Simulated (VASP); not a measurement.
Method: PBE GGA with D3 dispersion (Becke-Johnson damping), VASP's PBE PAW potentials (set 64) (plane waves; VASP 6.6.1).

VASP ran on this input.

**INCAR**
```
SYSTEM = Pd slab of WSe2/Pd
PREC = Normal
ENCUT = 350
EDIFF = 1E-5
NELM = 100
ALGO = Normal
LREAL = Auto
LASPH = .TRUE.
ISMEAR = 1
SIGMA = 0.1
GGA = PE
IVDW = 12
LMAXMIX = 4
LWAVE = .TRUE.
LCHARG = .FALSE.
NELMIN = 4
LDIPOL = .TRUE.
IDIPOL = 3
DIPOL = 0.5 0.5 0.5
SYMPREC = 1E-4
IBRION = 2
ISIF = 2
NSW = 70
EDIFFG = -0.03
```

### POSCAR
```
Pd slab of WSe2/Pd
1.0
  5.6811260000   0.0000000000   0.0000000000
 -2.8405630000   4.9200000000   0.0000000000
  0.0000000000   0.0000000000  21.7376780000
Pd
16
direct
  0.0000000000   0.0000000000   0.3450230000
  0.1666670000   0.3333330000   0.4483410000
  0.3333330000   0.1666670000   0.5516590000
  0.0000000000   0.0000000000   0.6549770000
  0.0000000000   0.5000000000   0.3450230000
  0.1666670000   0.8333330000   0.4483410000
  0.3333330000   0.6666670000   0.5516590000
  0.0000000000   0.5000000000   0.6549770000
  0.5000000000   0.0000000000   0.3450230000
  0.6666670000   0.3333330000   0.4483410000
  0.8333330000   0.1666670000   0.5516590000
  0.5000000000   0.0000000000   0.6549770000
  0.5000000000   0.5000000000   0.3450230000
  0.6666670000   0.8333330000   0.4483410000
  0.8333330000   0.6666670000   0.5516590000
  0.5000000000   0.5000000000   0.6549770000
```

KPOINTS:
```
Automatic mesh
0
gamma
 5 5 1
```

POTCAR, in this order: Pd (PBE.64 set). Program: vasp_std.

Output of the run:

File OUTCAR:
```
 ion  position               nearest neighbor table
   1  0.000  0.000  0.345-  14 2.78   2 2.78   6 2.78   9 2.84   9 2.84   5 2.84   5 2.84  13 2.84
                            13 2.84
   2  0.167  0.333  0.448-   3 2.78  13 2.78   1 2.78   5 2.78  11 2.78   7 2.78  10 2.84  10 2.84
                            14 2.84   6 2.84   6 2.84  14 2.84
   3  0.333  0.167  0.552-   2 2.78   4 2.78  16 2.78  12 2.78  10 2.78   6 2.78  11 2.84  11 2.84
                             7 2.84   7 2.84  15 2.84  15 2.84
   4  0.000  0.000  0.655-   3 2.78  15 2.78  11 2.78  12 2.84  12 2.84  16 2.84   8 2.84   8 2.84
                            16 2.84
   5  0.000  0.500  0.345-  10 2.78   6 2.78   2 2.78  13 2.84  13 2.84   9 2.84   1 2.84   1 2.84
                             9 2.84
   6  0.167  0.833  0.448-   7 2.78   9 2.78   5 2.78   1 2.78  15 2.78   3 2.78  14 2.84  14 2.84
                            10 2.84   2 2.84   2 2.84  10 2.84
   7  0.333  0.667  0.552-   6 2.78   8 2.78  12 2.78  16 2.78  14 2.78   2 2.78  15 2.84  15 2.84
                            11 2.84   3 2.84   3 2.84  11 2.84
   8  0.000  0.500  0.655-   7 2.78  11 2.78  15 2.78  16 2.84  16 2.84  12 2.84   4 2.84   4 2.84
                            12 2.84
   9  0.500  0.000  0.345-   6 2.78  10 2.78  14 2.78   1 2.84   1 2.84   5 2.84  13 2.84  13 2.84
                             5 2.84
  10  0.667  0.333  0.448-  11 2.78   5 2.78   9 2.78  13 2.78   3 2.78  15 2.78   2 2.84   2 2.84
                             6 2.84  14 2.84  14 2.84   6 2.84
  11  0.833  0.167  0.552-  10 2.78  12 2.78   8 2.78   4 2.78   2 2.78  14 2.78   3 2.84   3 2.84
                            15 2.84  15 2.84   7 2.84   7 2.84
  12  0.500  0.000  0.655-  11 2.78   7 2.78   3 2.78   4 2.84   4 2.84  16 2.84  16 2.84   8 2.84
                             8 2.84
  13  0.500  0.500  0.345-   2 2.78  14 2.78  10 2.78   5 2.84   5 2.84   9 2.84   9 2.84   1 2.84
                             1 2.84
  14  0.667  0.833  0.448-  15 2.78   1 2.78  13 2.78   9 2.78   7 2.78  11 2.78   6 2.84   6 2.84
                             2 2.84  10 2.84  10 2.84   2 2.84
  15  0.833  0.667  0.552-  14 2.78  16 2.78   4 2.78   8 2.78   6 2.78  10 2.78   7 2.84   7 2.84
                            11 2.84  11 2.84   3 2.84   3 2.84
  16  0.500  0.500  0.655-  15 2.78   3 2.78   7 2.78   8 2.84   8 2.84   4 2.84  12 2.84  12 2.84
                             4 2.84
  LATTYP: Found a hexagonal cell.
 ALAT       =     5.6811260000
 C/A-ratio  =     3.8262974629
 Subroutine PRICEL returns following result:
  LATTYP: Found a hexagonal cell.
 ALAT       =     2.8405630000
 C/A-ratio  =     7.6525949257
...
```

OSZICAR:
```
...
DAV:   5    -0.823503864824E+02   -0.52844E-01   -0.52801E-01  1224   0.186E+00    0.227E+01
DAV:   6    -0.790015740904E+02    0.33488E+01   -0.12440E+01  1024   0.133E+01    0.114E+01
DAV:   7    -0.824891807087E+02   -0.34876E+01   -0.69490E+00  1096   0.220E+01    0.184E+01
DAV:   8    -0.786641814333E+02    0.38250E+01   -0.27442E+00  1128   0.164E+01    0.357E+00
DAV:   9    -0.786659491267E+02   -0.17677E-02   -0.32358E-01  1064   0.203E+00    0.960E-01
DAV:  10    -0.786620606384E+02    0.38885E-02   -0.79183E-03  1248   0.251E-01    0.168E-01
DAV:  11    -0.786609416897E+02    0.11189E-02   -0.16620E-03  1088   0.201E-01    0.262E-01
DAV:  12    -0.786598127528E+02    0.11289E-02   -0.92391E-04  1072   0.239E-01    0.885E-02
DAV:  13    -0.786593619254E+02    0.45083E-03   -0.61335E-04  1048   0.844E-02    0.369E-02
DAV:  14    -0.786596310650E+02   -0.26914E-03   -0.30110E-04  1008   0.611E-02    0.499E-02
DAV:  15    -0.786598357869E+02   -0.20472E-03   -0.23782E-05   744   0.176E-02    0.275E-02
DAV:  16    -0.786601326345E+02   -0.29685E-03   -0.55658E-05   848   0.349E-02    0.261E-02
DAV:  17    -0.786602872607E+02   -0.15463E-03   -0.49015E-05   808   0.233E-02    0.414E-03
DAV:  18    -0.786604530535E+02   -0.16579E-03   -0.15382E-05   720   0.722E-03    0.424E-03
DAV:  19    -0.786606051688E+02   -0.15212E-03   -0.69276E-06   672   0.639E-03    0.439E-03
DAV:  20    -0.786606824820E+02   -0.77313E-04   -0.44963E-06   672   0.381E-03    0.452E-03
DAV:  21    -0.786607203680E+02   -0.37886E-04   -0.41413E-06   656   0.420E-03    0.654E-04
DAV:  22    -0.786607220430E+02   -0.16751E-05   -0.36510E-07   600   0.120E-03
   1 F= -.86153132E+02 E0= -.86142275E+02  d E =-.861531E+02
       N       E                     dE             d eps       ncg     rms          rms(c)
DAV:   1    -0.786601843164E+02    0.53605E-03   -0.88323E+00   960   0.830E+00    0.409E-01
DAV:   2    -0.786784992681E+02   -0.18315E-01   -0.13036E-01  1024   0.153E+00    0.970E-01
DAV:   3    -0.786720503313E+02    0.64489E-02   -0.20845E-02  1016   0.115E+00    0.467E-01
DAV:   4    -0.786705869083E+02    0.14634E-02   -0.17281E-03  1048   0.252E-01    0.208E-01
DAV:   5    -0.786704010812E+02    0.18583E-03   -0.20170E-03  1008   0.212E-01    0.117E-01
DAV:   6    -0.786703509908E+02    0.50090E-04   -0.26986E-04  1000   0.118E-01    0.317E-02
DAV:   7    -0.786703361379E+02    0.14853E-04   -0.28620E-05   720   0.182E-02    0.148E-02
DAV:   8    -0.786703353999E+02    0.73802E-06   -0.17832E-05   576   0.123E-02
   2 F= -.86181875E+02 E0= -.86171570E+02  d E =-.287428E-01
       N       E                     dE             d eps       ncg     rms          rms(c)
DAV:   1    -0.786040886797E+02    0.66247E-01   -0.55143E+01   960   0.208E+01    0.106E+00
DAV:   2    -0.787075814627E+02   -0.10349E+00   -0.79752E-01  1024   0.369E+00    0.201E+00
DAV:   3    -0.786821461388E+02    0.25435E-01   -0.13466E-01  1024   0.279E+00    0.134E+00
DAV:   4    -0.786696259172E+02    0.12520E-01   -0.13715E-02  1056   0.758E-01    0.511E-01
DAV:   5    -0.786680508237E+02    0.15751E-02   -0.13301E-02  1008   0.492E-01    0.217E-01
DAV:   6    -0.786678729947E+02    0.17783E-03   -0.11495E-03  1032   0.229E-01    0.748E-02
DAV:   7    -0.786677935914E+02    0.79403E-04   -0.15243E-04  1008   0.390E-02    0.474E-02
DAV:   8    -0.786677661505E+02    0.27441E-04   -0.95347E-05  1016   0.308E-02    0.727E-03
DAV:   9    -0.786677698551E+02   -0.37046E-05   -0.63428E-06   576   0.887E-03
   3 F= -.86227521E+02 E0= -.86218369E+02  d E =-.743887E-01
       N       E                     dE             d eps       ncg     rms          rms(c)
DAV:   1    -0.782784878071E+02    0.38928E+00   -0.22155E+02   960   0.419E+01    0.238E+00
DAV:   2    -0.786561221231E+02   -0.37763E+00   -0.31365E+00  1040   0.716E+00    0.331E+00
DAV:   3    -0.786239067670E+02    0.32215E-01   -0.51834E-01  1024   0.571E+00    0.346E+00
DAV:   4    -0.785401464535E+02    0.83760E-01   -0.95128E-02  1048   0.206E+00    0.103E+00
DAV:   5    -0.785339910308E+02    0.61554E-02   -0.50437E-02  1024   0.838E-01    0.239E-01
DAV:   6    -0.785340324576E+02   -0.41427E-04   -0.27589E-03  1048   0.259E-01    0.140E-01
DAV:   7    -0.785338422415E+02    0.19022E-03   -0.37632E-04  1072   0.896E-02    0.129E-01
DAV:   8    -0.785336452270E+02    0.19701E-03   -0.55355E-04  1024   0.976E-02    0.167E-02
DAV:   9    -0.785336651796E+02   -0.19953E-04   -0.55227E-05  1000   0.288E-02    0.119E-02
DAV:  10    -0.785336713889E+02   -0.62093E-05   -0.54636E-06   592   0.113E-02
   4 F= -.86191675E+02 E0= -.86184569E+02  d E =-.385427E-01
       N       E                     dE             d eps       ncg     rms          rms(c)
DAV:   1    -0.785231547024E+02    0.10510E-01   -0.11356E+02   960   0.299E+01    0.159E+00
DAV:   2    -0.787082474128E+02   -0.18509E+00   -0.15847E+00  1008   0.498E+00    0.255E+00
DAV:   3    -0.786868068693E+02    0.21441E-01   -0.31798E-01  1040   0.370E+00    0.217E+00
DAV:   4    -0.786544253885E+02    0.32381E-01   -0.25973E-02  1032   0.120E+00    0.948E-01
DAV:   5    -0.786491983011E+02    0.52271E-02   -0.25502E-02  1024   0.857E-01    0.385E-01
DAV:   6    -0.786488078171E+02    0.39048E-03   -0.45402E-03   992   0.497E-01    0.180E-01
DAV:   7    -0.786484998883E+02    0.30793E-03   -0.42919E-04  1016   0.884E-02    0.933E-02
DAV:   8    -0.786484316630E+02    0.68225E-04   -0.26912E-04  1032   0.575E-02    0.188E-02
DAV:   9    -0.786484401908E+02   -0.85278E-05   -0.11558E-05   640   0.140E-02
   5 F= -.86235717E+02 E0= -.86227062E+02  d E =-.825849E-01
       N       E                     dE             d eps       ncg     rms          rms(c)
DAV:   1    -0.786325211488E+02    0.15911E-01   -0.13550E+01   960   0.994E+00    0.493E-01
DAV:   2    -0.786586308109E+02   -0.26110E-01   -0.20513E-01  1024   0.184E+00    0.108E+00
DAV:   3    -0.786504011419E+02    0.82297E-02   -0.22060E-02  1040   0.123E+00    0.404E-01
DAV:   4    -0.786487829405E+02    0.16182E-02   -0.26835E-03  1032   0.337E-01    0.189E-01
DAV:   5    -0.786486364759E+02    0.14646E-03   -0.37876E-03  1016   0.181E-01    0.123E-01
DAV:   6    -0.786484727911E+02    0.16368E-03   -0.37902E-04  1024   0.126E-01    0.406E-02
DAV:   7    -0.786484536592E+02    0.19132E-04   -0.75664E-05  1008   0.347E-02    0.112E-02
DAV:   8    -0.786484548313E+02   -0.11721E-05   -0.11520E-05   544   0.105E-02
   6 F= -.86257942E+02 E0= -.86250060E+02  d E =-.222250E-01
       N       E                     dE             d eps       ncg     rms          rms(c)
DAV:   1    -0.785918170338E+02    0.56637E-01   -0.30192E+01   960   0.149E+01    0.767E-01
DAV:   2    -0.786495143421E+02   -0.57697E-01   -0.45964E-01  1008   0.277E+00    0.154E+00
DAV:   3    -0.786318308136E+02    0.17684E-01   -0.50273E-02  1040   0.191E+00    0.624E-01
DAV:   4    -0.786281915504E+02    0.36393E-02   -0.63260E-03  1032   0.539E-01    0.283E-01
DAV:   5    -0.786277675115E+02    0.42404E-03   -0.84691E-03  1016   0.264E-01    0.154E-01
DAV:   6    -0.786274598217E+02    0.30769E-03   -0.76780E-04  1024   0.158E-01    0.553E-02
DAV:   7    -0.786274178249E+02    0.41997E-04   -0.15430E-04  1032   0.440E-02    0.171E-02
DAV:   8    -0.786274195013E+02   -0.16764E-05   -0.26929E-05   712   0.150E-02
   7 F= -.86270159E+02 E0= -.86263549E+02  d E =-.344421E-01
       N       E                     dE             d eps       ncg     rms          rms(c)
DAV:   1    -0.786299744109E+02   -0.25566E-02   -0.20395E-01   960   0.122E+00    0.611E-02
DAV:   2    -0.786303287643E+02   -0.35435E-03   -0.30031E-03  1032   0.216E-01    0.117E-01
DAV:   3    -0.786302363778E+02    0.92386E-04   -0.27303E-04  1040   0.140E-01    0.531E-02
DAV:   4    -0.786302140613E+02    0.22316E-04   -0.39747E-05   840   0.453E-02    0.236E-02
DAV:   5    -0.786302116022E+02    0.24591E-05   -0.58808E-05   944   0.231E-02
   8 F= -.86270206E+02 E0= -.86263452E+02  d E =-.344885E-01
```

**OUTCAR**
```
------------------------ aborting loop because EDIFF is reached ----------------------------------------
 Edisp (eV)   -7.63999
  FORCE on cell =-STRESS in cart. coord.  units (eV):
  Direction    XX          YY          ZZ          XY          YZ          ZX
  --------------------------------------------------------------------------------------
  Total     -21.02602   -21.02603    -1.89450    -0.00000     0.00000     0.00000
  in kB     -55.44407   -55.44408    -4.99567    -0.00000     0.00000     0.00000
  external pressure =      -38.63 kB  Pullay stress =        0.00 kB
  volume of cell :      607.59
      direct lattice vectors                 reciprocal lattice vectors
     5.681126000  0.000000000  0.000000000     0.176021444  0.101626016  0.000000000
    -2.840563000  4.920000000  0.000000000     0.000000000  0.203252033  0.000000000
     0.000000000  0.000000000 21.737678000     0.000000000  0.000000000  0.046003074
 POSITION                                       TOTAL-FORCE (eV/Angst)
 -----------------------------------------------------------------------------------
      0.00000      0.00000      7.59013         0.000000      0.000000      0.001061
      0.00000      1.64000      9.78814        -0.000000     -0.000000      0.028424
      1.42028      0.82000     11.94954         0.000000      0.000000     -0.028424
      0.00000      0.00000     14.14755        -0.000000      0.000000     -0.001061
     -1.42028      2.46000      7.59013        -0.000000      0.000000      0.001061
     -1.42028      4.10000      9.78814        -0.000000     -0.000000      0.028424
     -0.00000      3.28000     11.94954        -0.000000      0.000000     -0.028424
     -1.42028      2.46000     14.14755         0.000000      0.000000     -0.001061
      2.84056      0.00000      7.59013         0.000000      0.000000      0.001061
      2.84057      1.64000      9.78814         0.000000     -0.000000      0.028424
      4.26084      0.82000     11.94954         0.000000      0.000000     -0.028424
      2.84056      0.00000     14.14755        -0.000000      0.000000     -0.001061
      1.42028      2.46000      7.59013         0.000000      0.000000      0.001061
      1.42028      4.10000      9.78814         0.000000     -0.000000      0.028424
      2.84056      3.28000     11.94954         0.000000      0.000000     -0.028424
      1.42028      2.46000     14.14755        -0.000000      0.000000     -0.001061
 -----------------------------------------------------------------------------------
    total drift:                                0.000000      0.000000      0.000000
  FREE ENERGIE OF THE ION-ELECTRON SYSTEM (eV)
  ---------------------------------------------------
  free  energy   TOTEN  =       -86.2702057515 eV

  energy  without entropy=      -86.2499442971  energy(sigma->0) =      -86.26345193

 reached required accuracy - stopping structural energy minimisation
```
(Selected blocks of OUTCAR.)

File CONTCAR:
```
Pd slab of WSe2/Pd
   1.00000000000000
     5.6811259999999999    0.0000000000000000    0.0000000000000000
    -2.8405629999999999    4.9199999999999999    0.0000000000000000
     0.0000000000000000    0.0000000000000000   21.7376779999999989
  Pd
    16
Direct
     0.0000000000000000    0.0000000000000000    0.3491691135209283
     0.1666669999999968    0.3333330000000032    0.4502843856512651
     0.3333330000000032    0.1666669999999968    0.5497156143487349
     0.0000000000000000    0.0000000000000000    0.6508308864790718
     0.0000000000000000    0.5000000000000000    0.3491691135209283
     0.1666669999999968    0.8333330000000032    0.4502843856512651
     0.3333330000000032    0.6666669999999968    0.5497156143487349
     0.0000000000000000    0.5000000000000000    0.6508308864790718
     0.5000000000000000    0.0000000000000000    0.3491691135209283
     0.6666669999999968    0.3333330000000032    0.4502843856512651
     0.8333330000000032    0.1666669999999968    0.5497156143487349
     0.5000000000000000    0.0000000000000000    0.6508308864790718
     0.5000000000000000    0.5000000000000000    0.3491691135209283
     0.6666669999999968    0.8333330000000032    0.4502843856512651
     0.8333330000000032    0.6666669999999968    0.5497156143487349
     0.5000000000000000    0.5000000000000000    0.6508308864790718
```

The cell is a thin slab with vacuum, built from Pd (fcc) and stretched in-plane to match WSe2. The in-plane lattice was held fixed while the atoms relaxed, so the energy and the layer spacings are those of a strained slab, not of an unstrained Pd surface.
